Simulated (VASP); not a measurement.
# CeSi2 (I4_1/amd) in VASP: further runs

CeSi2 is run at these levels: r2SCAN; tasks: single point.

Everything below comes from runs of VASP 6.6.1. Logs are shortened: lines on timing, memory, paths and dates and some standing lists are left out, and cuts for length are marked.

## Step 1: The cell of the first run

Symmetry: I4_1/amd, No. 141, tetragonal system. The conventional cell has a = 4.179 Å, b = 4.179 Å, c = 13.785 Å, α = 90.00°, β = 90.00°, γ = 90.00°. Within 3.2 Å of Si (site symmetry 2mm) lie 3 Si at 2.32 to 2.38 Å and 6 Ce at 3.10 to 3.17 Å. Within 4.2 Å of Ce (site symmetry -4m2) lie 12 Si at 3.10 to 3.17 Å and 8 Ce at 4.03 to 4.18 Å.

## Step 2: Single point, r2SCAN

Contents of POSCAR:

```
CeSi2
1.0
    0.0000000000      4.1793180000      0.0000000000
    4.1793180000      0.0000000000      0.0000000000
    2.0896590000      2.0896590000     -6.8926720000
Si Ce
4 2
Direct
    0.4160000000      0.4160000000      0.1680000000
    0.1660000000      0.6660000000      0.6680000000
    0.3340000000      0.8340000000      0.3320000000
    0.5840000000      0.5840000000      0.8320000000
    0.0000000000      0.0000000000      0.0000000000
    0.7500000000      0.2500000000      0.5000000000
```

Contents of INCAR.step1:

```
SYSTEM = CeSi2
ALGO = Normal
EDIFF = 1E-4
ENCUT = 520
GGA = PE
ISMEAR = -1
LASPH = .TRUE.
LCHARG = .FALSE.
LREAL = .FALSE.
LWAVE = .TRUE.
NBANDS = 29
NELM = 100
PREC = Accurate
SIGMA = 0.1
```

Contents of INCAR.step2:

```
SYSTEM = CeSi2
ALGO = Normal
EDIFF = 1E-7
ENCUT = 520
ISIF = 2
ISMEAR = -1
ISTART = 1
LASPH = .TRUE.
LCHARG = .FALSE.
LMIXTAU = .TRUE.
LREAL = .FALSE.
LWAVE = .FALSE.
METAGGA = R2SCAN
NBANDS = 29
NELM = 100
PREC = Accurate
SIGMA = 0.1
```

Contents of KPOINTS:

```
k-points
0
G
  5 5 5
  0 0 0
```

Potentials or basis: VASP PAW PBE potentials, release 64 (Si, Ce).

Run with:

```bash
$ cat potpaw_PBE.64/Si/POTCAR potpaw_PBE.64/Ce/POTCAR > POTCAR
$ cp INCAR.step1 INCAR
$ mpirun -np 1 vasp_std > vasp.out
$ cp INCAR.step2 INCAR
$ mpirun -np 1 vasp_std > vasp.out
```

OUTCAR:

```text
SYSTEM = CeSi2
   EDIFF = 1E-7
   ENCUT = 520
   ISIF = 2
   ISMEAR = -1
   ISTART = 1
   LASPH = .TRUE.
   LREAL = .FALSE.
   METAGGA = R2SCAN
   NELM = 100
   PREC = Accurate

 ion  position               nearest neighbor table
   1  0.416  0.416  0.168-   4 2.32   3 2.38   3 2.38   6 3.10   6 3.10
   2  0.166  0.666  0.668-   3 2.32   4 2.38   4 2.38   5 3.10   5 3.10
   3  0.334  0.834  0.332-   2 2.32   1 2.38   1 2.38   5 3.10   5 3.10
   4  0.584  0.584  0.832-   1 2.32   2 2.38   2 2.38   6 3.10   6 3.10
   5  0.000  0.000  0.000-   2 3.10   3 3.10   3 3.10   2 3.10
   6  0.750  0.250  0.500-   1 3.10   4 3.10   4 3.10   1 3.10

  LATTYP: Found a body centered tetragonal cell.
 ALAT       =     4.1793180000
 C/A-ratio  =     3.2984673576

  Lattice vectors:

 A1 = (  -2.0896590000,   2.0896590000,   6.8926720000)
 A2 = (   2.0896590000,  -2.0896590000,   6.8926720000)
 A3 = (   2.0896590000,   2.0896590000,  -6.8926720000)

Analysis of symmetry for initial positions (statically):
=====================================================================
 Subroutine PRICEL returns:
 Original cell was already a primitive cell.

 Routine SETGRP: Setting up the symmetry group for a
 body centered tetragonal supercell.

 Subroutine GETGRP returns: Found 16 space group operations
 (whereof  8 operations were pure point group operations)
 out of a pool of 16 trial point group operations.

The static configuration has the point symmetry D_2d.
 The point group associated with its full space group is D_4h.

Analysis of symmetry for dynamics (positions and initial velocities):
=====================================================================
 Subroutine PRICEL returns:
 Original cell was already a primitive cell.

 Routine SETGRP: Setting up the symmetry group for a
 body centered tetragonal supercell.

 Subroutine GETGRP returns: Found 16 space group operations
 (whereof  8 operations were pure point group operations)
 out of a pool of 16 trial point group operations.

The dynamic configuration has the point symmetry D_2d.
 The point group associated with its full space group is D_4h.

 Subroutine INISYM returns: Found 16 space group operations
 (whereof  8 operations are pure point group operations),
 and found     1 'primitive' translations

----------------------------------------------------------------------------------------

                                     Primitive cell

  volume of cell :     120.3922

  direct lattice vectors                    reciprocal lattice vectors
     0.000000000  4.179318000  0.000000000     0.000000000  0.239273489  0.072540809
     4.179318000  0.000000000  0.000000000     0.239273489  0.000000000  0.072540809
     2.089659000  2.089659000 -6.892672000     0.000000000  0.000000000 -0.145081617

  length of vectors
     4.179318000  4.179318000  7.499485100     0.250027941  0.250027941  0.145081617

  position of ions in fractional coordinates (direct lattice)
     0.416000000  0.416000000  0.168000000
     0.166000000  0.666000000  0.668000000
     0.334000000  0.834000000  0.332000000
     0.584000000  0.584000000  0.832000000
     0.000000000  0.000000000  0.000000000
     0.750000000  0.250000000  0.500000000

  ion indices of the primitive-cell ions
   primitive index   ion index
                 1           1
                 2           2
                 3           3
                 4           4
                 5           5
                 6           6

----------------------------------------------------------------------------------------

 KPOINTS: k-points

Automatic generation of k-mesh.
 Grid dimensions read from file:
 generate k-points for:    5    5    5

 Generating k-lattice:

  Cartesian coordinates                     Fractional coordinates (reciprocal lattice)
     0.000000000  0.047854698  0.014508162     0.200000000  0.000000000  0.000000000
     0.047854698  0.000000000  0.014508162     0.000000000  0.200000000  0.000000000
     0.000000000  0.000000000 -0.029016323     0.000000000  0.000000000  0.200000000

  Length of vectors
     0.050005588  0.050005588  0.029016323

  Shift w.r.t. Gamma in fractional coordinates (k-lattice)
     0.000000000  0.000000000  0.000000000

 Subroutine IBZKPT returns following result:
 ===========================================

 Found     18 irreducible k-points:

 Following reciprocal coordinates:
            Coordinates               Weight
  0.000000  0.000000  0.000000      1.000000
  0.200000  0.000000  0.000000      8.000000
  0.400000  0.000000  0.000000      8.000000
  0.200000  0.200000  0.000000      8.000000
  0.400000  0.200000  0.000000     16.000000
 -0.400000  0.200000  0.000000     16.000000
[... 10 lines left out ...]
  0.000000  0.000000  0.400000      2.000000
 -0.200000  0.000000  0.400000      4.000000
   k-points           NKPTS =     18   k-points in BZ     NKDIM =     18   number of bands    NBANDS=     29
   number of dos      NEDOS =    301   number of ions     NIONS =      6
   total plane-waves  NPLWV =  57344
   dimension x,y,z NGX =    32 NGY =   32 NGZ =   56
   dimension x,y,z NGXF=    64 NGYF=   64 NGZF=  112
   ions per type =               4   2
   NGX,Y,Z   is equivalent  to a cutoff of  12.73, 12.73, 12.41 a.u.
   NGXF,Y,Z  is equivalent  to a cutoff of  25.46, 25.46, 24.83 a.u.
 SYSTEM =  CeSi2
   PREC   = accura    normal or accurate (medium, high low for compatibility)
   ISTART =      1    job   : 0-new  1-cont  2-samecut
   ICHARG =      0    charge: 1-file 2-atom 10-const
   ISPIN  =      1    spin polarized calculation?
   LNONCOLLINEAR =      F non collinear calculations
   LSORBIT =      F    spin-orbit coupling
   LASPH  =      T    aspherical Exc in radial PAW
   ENCUT  =  520.0 eV  38.22 Ry    6.18 a.u.   7.77  7.77 13.94*2*pi/ulx,y,z
   NELM   =    100;   NELMIN=  2; NELMDL=  0     # of ELM steps
   EDIFF  = 0.1E-06   stopping-criterion for ELM
   LREAL  =      F    real-space projection
   EDIFFG = 0.1E-05   stopping-criterion for IOM
   NSW    =      0    number of steps for IOM
   IBRION =     -1    ionic relax: 0-MD 1-quasi-New 2-CG
   NFREE  =      0    steps in history (QN), initial steepest desc. (CG)
   ISIF   =      2    stress and relaxation
   ISYM   =      2    0-nonsym 1-usesym 2-fastsym
   POTIM  = 0.5000    time-step for ionic-motion
   TEBEG  =    0.0;   TEEND  =   0.0 temperature during run
   PSTRESS=    0.0 pullay stress
   NELECT =      40.0000    total number of electrons
   NUPDOWN=      -1.0000    fix difference up-down
   EMIN   =  10.00;   EMAX   =-10.00  energy-range for DOS
   EFERMI =   0.00;   METHOD = LEGACY
   ISMEAR =    -1;   SIGMA  =   0.10  broadening in eV -4-tet -1-fermi 0-gaus
   EFERMI_NEDOS =   21; number of points for ismear=-14 and -15
   IALGO  =     38    algorithm
   IMIX   =      4    mixing-type and parameters
     AMIX     =   0.40;   BMIX     =  1.00
     AMIX_MAG =   1.60;   BMIX_MAG =  1.00
  volume/ion in A,a.u.               =      20.07       135.41
  Fermi-wavevector in a.u.,A,eV,Ry     =   1.133867  2.142697 17.492381  1.285654
  Thomas-Fermi vector in A             =   2.270570
   LORBIT       =      0    0 simple, 1 ext, 2 COOP (PROOUT), +10 PAW based schemes
   METAGGA = R2SCAN    functional components
   LHFCALC =     F    Hartree Fock is set to
   AEXX    =    0.0000 exact exchange contribution
   IVDW    =     0    specifies the selected vdW correction
   LEPSILON=     F    determine dielectric tensor
   LRPA    =     F    only Hartree local field effects (RPA)
 non-spin polarized calculation
  energy-cutoff  :      520.00
  volume of cell :      120.39
 maximum number of plane-waves:      3254
   NGX = 15   NGY = 15   NGZ = 27

 number of electron      39.9999998 magnetization

 Free energy of the ion-electron system (eV)
  ---------------------------------------------------
  ext. energy  EPLUGINS =         0.00000000
  ---------------------------------------------------
  free energy    TOTEN  =      -100.79835613 eV

  energy without entropy =     -100.48680013  energy(sigma->0) =     -100.64257813

 E-fermi :   8.8604     XC(G=0): -11.4081

 val. band max:        8.8496525538   @ k =  -0.2000   0.0000   0.2000
 cond. band min:       8.8649601960   @ k =  -0.2000  -0.4000   0.2000
 fundamental gap:      0.0153076422
 Fermi energy:         8.8604311470

 k-point     1 :       0.0000    0.0000    0.0000
  band No.  band energies     occupation
      1     -27.0648      2.00000
      2     -27.0142      2.00000
      3      -9.8608      2.00000
      4      -9.3485      2.00000
      5      -9.3485      2.00000
      6      -9.3345      2.00000
[... 21 lines left out ...]
     28       9.5281      0.00252
     29       9.6347      0.00087

 k-point     2 :       0.2000    0.0000    0.0000
  band No.  band energies     occupation
      1     -27.0552      2.00000
      2     -27.0121      2.00000
      3      -9.7913      2.00000
      4      -9.5367      2.00000
      5      -9.4626      2.00000
      6      -9.3475      2.00000
[... 21 lines left out ...]
     28       9.5164      0.00283
     29       9.5757      0.00156

 k-point     3 :       0.4000    0.0000    0.0000
  band No.  band energies     occupation
      1     -27.0376      2.00000
      2     -27.0102      2.00000
      3      -9.8200      2.00000
      4      -9.7425      2.00000
      5      -9.5386      2.00000
      6      -9.3321      2.00000
[... 21 lines left out ...]
     28       9.5138      0.00290
     29       9.5311      0.00244

 k-point     4 :       0.2000    0.2000    0.0000
  band No.  band energies     occupation
      1     -27.0439      2.00000
      2     -27.0115      2.00000
      3      -9.7167      2.00000
      4      -9.5697      2.00000
      5      -9.4895      2.00000
      6      -9.4343      2.00000
[... 405 lines left out ...]
     28       9.4718      0.00442
     29       9.5582      0.00186

 k-point    17 :       0.0000    0.0000    0.4000
  band No.  band energies     occupation
      1     -27.0475      2.00000
      2     -27.0321      2.00000
      3      -9.6542      2.00000
      4      -9.4542      2.00000
      5      -9.4066      2.00000
      6      -9.4066      2.00000
[... 21 lines left out ...]
     28       9.4124      0.00798
     29       9.5875      0.00139

 k-point    18 :      -0.2000    0.0000    0.4000
  band No.  band energies     occupation
      1     -27.0359      2.00000
      2     -27.0317      2.00000
      3      -9.6685      2.00000
      4      -9.5531      2.00000
      5      -9.4465      2.00000
      6      -9.3869      2.00000
[... 21 lines left out ...]
     28       9.4440      0.00583
     29       9.5509      0.00200

------------------------ aborting loop because EDIFF is reached ----------------------------------------

  FORCE on cell =-STRESS in cart. coord.  units (eV):
  Direction    XX          YY          ZZ          XY          YZ          ZX
  --------------------------------------------------------------------------------------
  -------------------------------------------------------------------------------------
  Total       -1.5922274     -1.5922274      1.0228350      0.0000000     -0.0000000      0.0000000
  in kB      -21.1893297    -21.1893297     13.6118671      0.0000000     -0.0000000      0.0000000
  external PRESSURE =      -9.5889307 kB  Pullay stress =       0.0000000 kB

 VOLUME and BASIS-vectors are now :
 -----------------------------------------------------------------------------
  energy-cutoff  :      520.00
  volume of cell :      120.39
      direct lattice vectors                 reciprocal lattice vectors
     0.000000000  4.179318000  0.000000000     0.000000000  0.239273489  0.072540809
     4.179318000  0.000000000  0.000000000     0.239273489  0.000000000  0.072540809
     2.089659000  2.089659000 -6.892672000     0.000000000  0.000000000 -0.145081617

 POSITION                                       TOTAL-FORCE (eV/Angst)
 -----------------------------------------------------------------------------------
      2.08966      2.08966     -1.15797         0.000000     -0.000000     -0.107856
      4.17932      2.08966     -4.60430        -0.000000      0.000000     -0.107856
      4.17932      2.08966     -2.28837         0.000000      0.000000      0.107856
      4.17932      4.17932     -5.73470         0.000000      0.000000      0.107856
      0.00000      0.00000      0.00000         0.000000     -0.000000     -0.000000
      2.08966      4.17932     -3.44634        -0.000000      0.000000     -0.000000
 -----------------------------------------------------------------------------------
    total drift:                               -0.000000     -0.000000     -0.000000

  FREE ENERGIE OF THE ION-ELECTRON SYSTEM (eV)
  ---------------------------------------------------
  free  energy   TOTEN  =      -100.7983561294 eV

  energy  without entropy=     -100.4868001268  energy(sigma->0) =     -100.64257813
```

Wall time 11 min (1 thread of Oxide Virtual Turin-like, shared host); peak memory 0.25 GiB.

What came out:

```
Free energy            : -100.7984 eV
Pressure               : -1.0 GPa
Largest force          : 0.108 eV/Å
Band gap on the k mesh : zero (bands 20 and 21 overlap by 0.53 eV)
```

Forces on the atoms (eV/Å):
```
Si   0.000  0.000 -0.108
Si   0.000  0.000 -0.108
Si   0.000  0.000  0.108
Si   0.000  0.000  0.108
Ce   0.000  0.000  0.000
Ce   0.000  0.000  0.000
```

Stress tensor (GPa, compression positive):
```
-2.12  0.00  0.00
 0.00 -2.12  0.00
 0.00  0.00  1.36
```

Levels at points of the mesh, in eV from the Fermi level:
```tsv
k point	band 17	band 18	band 19	band 20	band 21	band 22	band 23	band 24
(0.00, 0.00, 0.00)	-2.63	-1.08	-0.91	-0.41	0.04	0.18	0.18	0.23
```

Caveat: the PAW data sets were made with another functional, which shifts forces and pressure a little; spin-orbit coupling is left out, which moves the levels of the heavy elements; semilocal functionals describe open f shells poorly, which spoils levels, moments and volumes. Spin polarisation is off, so any magnetic state and its effect on volume and gap are missing.

## Step 3: Single point, r2SCAN

POSCAR is that of step 2.

Contents of INCAR.step1:

```
  ALGO = Normal
  EDIFF = 1E-4
  ENCUT = 520
  GGA = PE
  ISMEAR = -5
  LASPH = T
  LCHARG = F
  LREAL = F
  LWAVE = T
  NBANDS = 29
  NELM = 100
  PREC = Accurate
  SIGMA = 0.1
```

Contents of INCAR.step2:

```
  ALGO = Normal
  EDIFF = 1E-7
  ENCUT = 520
  ISIF = 2
  ISMEAR = -5
  ISTART = 1
  LASPH = T
  LCHARG = F
  LMIXTAU = T
  LREAL = F
  LWAVE = F
  METAGGA = R2SCAN
  NBANDS = 29
  NELM = 100
  PREC = Accurate
  SIGMA = 0.1
```

Contents of KPOINTS:

```
k-points
0
Gamma
  5 5 5
```

Potentials or basis: VASP PAW PBE potentials, release 64 (Si, Ce).

Run with:

```bash
$ cat potpaw_PBE.64/Si/POTCAR potpaw_PBE.64/Ce/POTCAR > POTCAR
$ cp INCAR.step1 INCAR
$ mpirun -np 1 vasp_std > vasp.out
$ cp INCAR.step2 INCAR
$ mpirun -np 1 vasp_std > vasp.out
```

Wall time 6.8 min (1 thread of Oxide Virtual Turin-like, shared host); peak memory 0.25 GiB.

The run converged. Its results:

* Free energy: -100.6459 eV
* Pressure: -1.3 GPa
* Largest force: 0.150 eV/Å
* Band gap on the k mesh: zero (bands 20 and 21 overlap by 0.50 eV)

Forces in eV/Å, atoms in the order of the input:
```
Si   0.000  0.000 -0.150
Si   0.000  0.000 -0.150
Si   0.000  0.000  0.150
Si   0.000  0.000  0.150
Ce   0.000  0.000  0.000
Ce   0.000  0.000  0.000
```

Stress tensor (GPa, compression positive):
```
-2.58  0.00  0.00
 0.00 -2.58  0.00
 0.00  0.00  1.25
```

Levels at points of the mesh, in eV from the Fermi level:
| k point | band 18 | band 19 | band 20 | band 21 | band 22 | band 23 |
| --- | --- | --- | --- | --- | --- | --- |
| (0.00, 0.00, 0.00) | -1.07 | -0.89 | -0.43 | 0.01 | 0.15 | 0.15 |

Caveat: the PAW data sets were made with another functional, which shifts forces and pressure a little; spin-orbit coupling is left out, which moves the levels of the heavy elements; semilocal functionals describe open f shells poorly, which spoils levels, moments and volumes; tetrahedron occupations give inexact forces and stress in metals.

(Part 1 of 2 ends here.)
